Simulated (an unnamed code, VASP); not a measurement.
## Pr (linear Pr chain) in two plane-wave programs

One calculation is typed for both programs; each brings its own data sets. How far apart do they land? The structure shown is the end of the unnamed-code relaxation below.

Calculated with the unnamed code; plane waves, with VASP 6.6.1 beside it; PBE.

In doubt: warnings of the run leave room for a lower electronic state, so energies may not be the lowest and differences between runs may mislead; a part-filled 4f shell, where there is one, can sit in one of many states, so energies may not be the lowest and differences between runs may mislead; derivatives with an open 4f shell can jump between states, which bears on forces and vibrations.

## 1. Set-up

The cell holds 2 atoms: 2 Pr. Cell: a = 7.500 Å, b = 7.500 Å, c = 5.584 Å, α = 90.0°, β = 90.0°, γ = 90.0°. Vacuum lies along a and b. The structure's axis is c.

## 2. The unnamed code: relaxation, PBE

The unnamed code runs on its default PAW (the set named soft_2) files.

This run makes the geometry at which the two programs are then compared.

input.yaml

```yaml
crystal:
  lattice:
    - [7.5, 0.0, 0.0]
    - [0.0, 7.5, 0.0]
    - [0.0, 0.0, 7.714]
  atoms:
    - { symbol: Pr, position: [0.5, 0.5, 0.0], spin: 3.0 }
    - { symbol: Pr, position: [0.5, 0.5, 0.5], spin: -3.0 }
magnetization:
  spin_polarized: true
kpoints:
  mp_grid: { grid: [1, 1, 11] }
scf:
  occupations: { method: fermi_dirac, width: 0.05 }
hamiltonian:
  xc: pbe
relax:
  cell: { fix: [a, b, alpha, beta, gamma] }
  max_steps: 60
```

Started as:

```console
> dft run input.yaml --threads 4 --pin off --max-ram 8192MiB --backend cpu --events-out ev --progress --plain --runs-dir out
```

Numbers of over 12 decimals in the logs are rounded to 6 here.

The program printed:

```text
band count auto-derived: 30 (N_el = 26.0; filled up to band 13; 20 by the electrons, moments and atoms)
Engine: dft, aarch64-unknown-linux-gnu
Pseudopotentials: kind: paw
Pseudopotential: Pr, paw, valence charge 13, recommended cutoff 420 eV (normal), Pr.paw
Functional definition: PBE
  parameter kappa = 0.804
  parameter beta = 0.066725
  exchange = pbe_x(kappa = kappa, mu = beta*pi^2/3)
  correlation = pbe_c(beta = beta)
Crystal: 2 atoms, lattice volume = 433.913 Å³
Basis set: ecut = 420 eV, 8465 PW (Γ), exchange–correlation on 108×108×108 points (8 copies of the dense FFT grid, shifted against one another)
Bands: 30, of which v1, the nominal top of the filled ones, is band 13 counted from 1 (12 counted from 0)
Symmetry: 16 space group operations
Space group: P4/mmm (ITA 123), of the structure as read, at distance tolerance 7.6e-5 Å
Magnetic group: BNS 123.348 (UNI 1008), of the structure as read, at distance tolerance 7.6e-5 Å
k-points: 6 of 11
Non-local potential: Pr, projectors of the file, l = 0: 3, l = 1: 2, l = 2: 2, l = 3: 3
PAW form: soft (Blöchl's): semilocal exchange-correlation on the pseudo side does not see the compensation charge
PAW one-centre angular grid: Pr, 590 points (default); XC on 64 Gauss nodes
Initial density: superposition of atomic densities (neutral atoms: chi_scale 0, normalization atom)
Starting moments: Σ|m| = 6 μB on 2 of 2 sites
Starting magnetic order: antiferromagnet; a translation exchanges its spin sublattices: spin-degenerate at every k-point
Initial wavefunctions: pseudopotential atomic-orbital guess
Functional: x = pbe(κ = 0.804, μ = 0.219515), c = pbe(β = 0.066725)
SCF iter   1: F=—  HF=-13861.377015 eV  |F-HF|=—  |Δ(HF+E_count)|=         —  Δρ=2.04e-2 (↑2.04e-2 ↓2.04e-2)  dr2=3.21e0  dr2_m=1.36e0  M=0.000 μB ∫|m|=5.829 μB  β_m=0.30  ethr=3.10e-3  ⟨swp⟩=4.5  Hψ=662  notcnv=0  defer=1
Mixer restart at iter 1: flushing history
preconditioner: auto → LDOS  [metal: Δε(μ)=0.011 eV  Ē_g=1.268 eV  σ=0.050 eV  W_gap=0.05  n_scr=32 (ndim 8)  ℏωp=5.6 eV  f_vac=0.432  D(μ)=62.27/eV (n_scr^D=964)]
spin=Collinear: LDOS preconditioning applied to the charge; magnetization (m = ρ↑ − ρ↓) channel mixes plain (no charge-response kernel on spin).
SCF iter   2: F=—  HF=-13861.819927 eV  |F-HF|=—  |Δ(HF+E_count)|=         —  Δρ=1.46e-2 (↑1.46e-2 ↓1.46e-2)  dr2=1.15e0  dr2_m=6.92e-1  M=0.000 μB ∫|m|=5.696 μB  β_m=0.30  ethr=3.10e-3  ⟨swp⟩=3.0  Hψ=372  notcnv=0  defer=12
Mixer restart at iter 2: flushing history
SCF iter   3: F=—  HF=-13862.351116 eV  |F-HF|=—  |Δ(HF+E_count)|=   5.31e-1  Δρ=1.12e-2 (↑1.12e-2 ↓1.12e-2)  dr2=5.04e-1  dr2_m=3.94e-1  M=0.000 μB ∫|m|=5.647 μB  β_m=0.61  ethr=3.10e-3  ⟨swp⟩=3.8  Hψ=350  notcnv=0  defer=12
SCF iter   4: F=—  HF=-13863.639437 eV  |F-HF|=—  |Δ(HF+E_count)|=    1.29e0  Δρ=3.99e-3 (↑3.99e-3 ↓3.99e-3)  dr2=2.65e-2  dr2_m=5.46e-2  M=0.000 μB ∫|m|=5.684 μB  β_m=0.62  ethr=1.94e-3  ⟨swp⟩=4.7  Hψ=601  notcnv=0  defer=11
SCF iter   5: F=—  HF=-13863.841241 eV  |F-HF|=—  |Δ(HF+E_count)|=   2.02e-1  Δρ=2.65e-3 (↑2.65e-3 ↓2.65e-3)  dr2=3.05e-2  dr2_m=2.39e-2  M=0.000 μB ∫|m|=5.738 μB  β_m=0.81  ethr=1.02e-4  ⟨swp⟩=4.7  Hψ=515  notcnv=0  defer=13
SCF iter   6: F=—  HF=-13863.990049 eV  |F-HF|=—  |Δ(HF+E_count)|=   1.49e-1  Δρ=1.27e-3 (↑1.27e-3 ↓1.27e-3)  dr2=4.71e-3  dr2_m=4.55e-3  M=0.000 μB ∫|m|=5.929 μB  β_m=0.91  ethr=1.02e-4  ⟨swp⟩=5.8  Hψ=683  notcnv=0  defer=4
SCF iter   7: F=—  HF=-13863.993238 eV  |F-HF|=—  |Δ(HF+E_count)|=   3.19e-3  Δρ=9.75e-4 (↑9.75e-4 ↓9.75e-4)  dr2=4.07e-3  dr2_m=2.53e-3  M=0.000 μB ∫|m|=6.015 μB  β_m=0.95  ethr=1.81e-5  ⟨swp⟩=5.7  Hψ=587  notcnv=0  defer=6
SCF iter   8: F=—  HF=-13864.003128 eV  |F-HF|=—  |Δ(HF+E_count)|=   9.89e-3  Δρ=1.14e-4 (↑1.14e-4 ↓1.14e-4)  dr2=4.71e-4  dr2_m=9.73e-6  M=0.000 μB ∫|m|=5.990 μB  β_m=0.97  ethr=1.57e-5  ⟨swp⟩=4.2  Hψ=459  notcnv=0  defer=10
[...]
preconditioner: auto → LDOS  [metal: Δε(μ)=0.034 eV  Ē_g=1.719 eV  σ=0.050 eV  W_gap=0.16  n_scr=30 (ndim 8)  ℏωp=6.6 eV  f_vac=0.458  D(μ)=18.44/eV (n_scr^D=176)]
spin=Collinear: LDOS preconditioning applied to the charge; magnetization (m = ρ↑ − ρ↓) channel mixes plain (no charge-response kernel on spin).
[...]
SCF 8 converged in 10 iterations: F = -13864.614209 eV  dr2 = 3.03e-9
  greatest PAW one-centre occupation: 0.995 electrons in one spin orbital (limit 2), on the Pr atom at site 1 (counted from 0), in its partial waves of l = 0
relax step   8: F+E_penalty+E_count = -13864.61420924 eV  Δ(F+E_penalty+E_count) = -1.532e-2 eV  max|allowed force component| = 0.000e0 eV/Å  Δτ_max = 0.0000 Å  P = -0.468 GPa  Ω = 314.113 Å³  energy of the carried Pulay correction = +9.358e-3 eV  fix = [a, b, alpha, beta, gamma]  reactions: a -0.698, b -0.698 GPa  (10 SCF iters, dr2 threshold 2.00e-7 eV, accepted)
Basis set: ecut = 420 eV, 6195 PW (Γ), exchange–correlation on 108×108×80 points (8 copies of the dense FFT grid, shifted against one another)
Initial wavefunctions: pseudopotential atomic-orbital guess (no wavefunctions were taken with the density)
[...]
preconditioner: auto → LDOS  [metal: Δε(μ)=0.085 eV  Ē_g=1.690 eV  σ=0.050 eV  W_gap=0.40  n_scr=30 (ndim 8)  ℏωp=6.6 eV  f_vac=0.468  D(μ)=17.10/eV (n_scr^D=160)]
spin=Collinear: LDOS preconditioning applied to the charge; magnetization (m = ρ↑ − ρ↓) channel mixes plain (no charge-response kernel on spin).
[...]
SCF iter   3: F=—  HF=-13864.612061 eV  |F-HF|=—  |Δ(HF+E_count)|=   1.41e-6  Δρ=1.02e-5 (↑1.02e-5 ↓1.02e-5)  dr2=2.66e-7  dr2_m=2.27e-7  M=0.000 μB ∫|m|=4.506 μB  β_m=0.63  ethr=3.09e-8  ⟨swp⟩=2.0  Hψ=264  notcnv=0
SCF iter   4: F=—  HF=-13864.612062 eV  |F-HF|=—  |Δ(HF+E_count)|=   5.71e-7  Δρ=3.37e-6 (↑3.37e-6 ↓3.37e-6)  dr2=2.84e-8  dr2_m=1.83e-8  M=0.000 μB ∫|m|=4.506 μB  β_m=0.77  ethr=1.02e-9  ⟨swp⟩=2.0  Hψ=267  notcnv=0
SCF iter   5: F=—  HF=-13864.612062 eV  |F-HF|=—  |Δ(HF+E_count)|=   3.92e-7  Δρ=1.96e-6 (↑1.96e-6 ↓1.96e-6)  dr2=6.33e-8  dr2_m=3.55e-9  M=0.000 μB ∫|m|=4.506 μB  β_m=0.56  ethr=1.09e-10  ⟨swp⟩=3.3  Hψ=345  notcnv=0
SCF iter   6: F=—  HF=-13864.612062 eV  |F-HF|=—  |Δ(HF+E_count)|=   6.90e-8  Δρ=1.04e-6 (↑1.04e-6 ↓1.04e-6)  dr2=8.54e-9  dr2_m=1.74e-9  M=0.000 μB ∫|m|=4.506 μB  β_m=0.52  ethr=1.09e-10  ⟨swp⟩=2.2  Hψ=262  notcnv=0
SCF iter   7: F=—  HF=-13864.612063 eV  |F-HF|=—  |Δ(HF+E_count)|=   3.45e-8  Δρ=3.59e-7 (↑3.59e-7 ↓3.59e-7)  dr2=3.61e-10  dr2_m=1.36e-10  M=0.000 μB ∫|m|=4.505 μB  β_m=0.76  ethr=3.28e-11  ⟨swp⟩=2.0  Hψ=272  notcnv=0
SCF iter   8: F=—  HF=-13864.612062 eV  |F-HF|=—  |Δ(HF+E_count)|=   9.17e-8  Δρ=2.94e-7 (↑2.94e-7 ↓2.94e-7)  dr2=5.22e-10  dr2_m=1.11e-10  M=0.000 μB ∫|m|=4.505 μB  β_m=0.76  ethr=1.39e-12  ⟨swp⟩=2.0  Hψ=271  notcnv=0
SCF iter   9: F=—  HF=-13864.612062 eV  |F-HF|=—  |Δ(HF+E_count)|=   1.56e-9  Δρ=8.43e-8 (↑8.43e-8 ↓8.43e-8)  dr2=3.03e-11  dr2_m=1.00e-11  M=0.000 μB ∫|m|=4.505 μB  β_m=0.85  ethr=1.39e-12  ⟨swp⟩=2.0  Hψ=268  notcnv=0
SCF iter  10: F=—  HF=-13864.612062 eV  |F-HF|=—  |Δ(HF+E_count)|=  5.64e-11  Δρ=4.72e-8 (↑4.72e-8 ↓4.72e-8)  dr2=1.35e-11  dr2_m=3.60e-12  M=0.000 μB ∫|m|=4.505 μB  β_m=0.92  ethr=1.00e-12  ⟨swp⟩=2.0  Hψ=267  notcnv=0
SCF iter  11: F=—  HF=-13864.612062 eV  |F-HF|=—  |Δ(HF+E_count)|=  3.73e-10  Δρ=2.80e-8 (↑2.80e-8 ↓2.80e-8)  dr2=2.29e-12  dr2_m=7.49e-13  M=0.000 μB ∫|m|=4.505 μB  β_m=0.91  ethr=1.00e-12  ⟨swp⟩=1.0  Hψ=180  notcnv=0
SCF iter  12: F=-13864.612062 eV  HF=-13864.612062 eV  |F-HF|=5.46e-12  |Δ(HF+E_count)|=  3.64e-12  Δρ=3.54e-8 (↑3.54e-8 ↓3.54e-8)  dr2=4.22e-12  dr2_m=1.91e-12  M=0.000 μB ∫|m|=4.505 μB  ethr=1.00e-12  ⟨swp⟩=4.0  Hψ=603  notcnv=0
SCF 9 converged in 12 iterations: F = -13864.612062 eV  dr2 = 4.22e-12
  greatest PAW one-centre occupation: 0.994 electrons in one spin orbital (limit 2), on the Pr atom at site 1 (counted from 0), in its partial waves of l = 0
relax step   9: F+E_penalty+E_count = -13864.61206244 eV  Δ(F+E_penalty+E_count) = +2.147e-3 eV  max|allowed force component| = 0.000e0 eV/Å  Δτ_max = 0.0000 Å  P = -0.478 GPa  Ω = 314.113 Å³  fix = [a, b, alpha, beta, gamma]  reactions: a -0.707, b -0.707 GPa  stress off target by 1.98e-2 GPa on what of the cell is left free  SCF on the basis re-selected at this cell (its energy is not comparable with the rows above)  (12 SCF iters)
basis re-selected at this cell: Δ(F+E_penalty+E_count) = +2.147e-3 eV, ΔP = -0.010 GPa vs the last step (what re-selecting the basis moved, of the pressure what is left beyond the Pulay correction that the steps carried, after the strain that the cell walked since its last selection, with what the two solves' SCF thresholds leave and, on support functions, any second-order correction that the steps lacked; it is no measure of the basis error at this ecutwfc). The dense FFT grid was sized anew with the basis: this SCF ran on 54×54×40 points, the steps before it on 54×54×54, so part of this shift can come from that change (see relax.cell in the input reference). [rest of the remark cut]
SCF converged after 12 iterations
Magnetization: 0.0000 μB (13.0000 up, 13.0000 down)
Absolute magnetization: 4.4989 μB (∫|ρ↑−ρ↓|, with the PAW one-centre terms)
Spin contamination: 2.1655 ħ² per cell (⟨S²⟩ above its minimum at these occupations)
Per-site moments (μB) at R_I (Å): [(2.168479, 1.151749), (-2.168479, 1.151749)]
Free energy (F): -13864.612062 eV
Harris-Foulkes:  -13864.612062 eV  (|F-HF|=5.46e-12)
Internal energy: -13864.474373 eV  (E = F + TS)
E sigma→0 (E₀):  -13864.543218 eV
Entropy (-TS):   -0.137690 eV (-68.845 meV/atom)
Fermi energy:    0.242671 eV
--- Per-component energies (eV) ---
  E_band       = -354.330796
  E_kinetic    = 676.728833
  E_local      = -3693.597948  (includes V_loc(G=0)·N_el)
  E_nonlocal   = 149.763529
  E_hartree    = 1503.238838
  E_xc         = -436.747503
  E_vxc        = -477.413289  (∫ρ·V_xc dr)
  E_paw        = -11299.729556  (= ΣΔE_a)
  E_vpaw       = -16.289519  (= ΣTr[D̂ρ^β])
  E_aug_tail   = -0.000000  (compensation charges beyond the density's cutoff)
  E_ewald      = -764.130565
  E_smearing   = -0.137690  (= −TS)
  E_closure    = -0.000000  (closes the sum)
  Σ components = -13864.612062   (vs F -13864.612062, Δ=0.00e0)
--- Forces (eV/Å), atoms counted from 1 ---
  atom   1  Pr     0.00000000    -0.00000000    -0.00000000
  atom   2  Pr    -0.00000000    -0.00000000    -0.00000000
  max |Σ_I F_I| component: 5.68e-29 eV/Å
--- Stress (GPa, compression-positive) ---
       -0.706565      -0.000000       0.000000
       -0.000000      -0.706565       0.000000
        0.000000       0.000000      -0.019844
  P = ⅓ Tr σ = -0.4777 GPa (-4.777 kbar)
--- Relaxed structure (8 steps of the walk, 8 accepted, 1 SCFs on fresh bases) ---
  F+E_penalty+E_count = -13864.61206244 eV   max|allowed force component| = 0.000e0 eV/Å   (the final SCF, on the basis selected at the relaxed cell)
  cell:  # Å, volume = 314.1134 Å³
    - [7.5, 0.0, 0.0]
    - [0.0, 7.5, 0.0]
    - [0.0, 0.0, 5.584238]
  atoms:
    - { symbol: Pr, position: [0.5, 0.5, 0.0] }
    - { symbol: Pr, position: [0.5, 0.5, 0.5] }
```

Wall time 21 s (4 threads of Arm Neoverse V2, shared host).

The column dr2 measures how far the density is from self-consistency, as an energy; F and HF (Harris–Foulkes) agree once it is small.

(Part 1 of 2 ends here.)

[Lines on the potential files, build, host, timing and source positions are cut from VASP's logs without a mark.]

[Logs are printed without paths, hosts, clocks, repeated set-up lines and the standing remarks that a program may print on its own settings, such as how far it seeks lower states.]

[Hosts, paths, dates, database ids (printed as entryN), source tags and the programs' standing remarks are cut or masked in the printed files.]

[VASP runs that did not converge can be left out without a line of their own.]
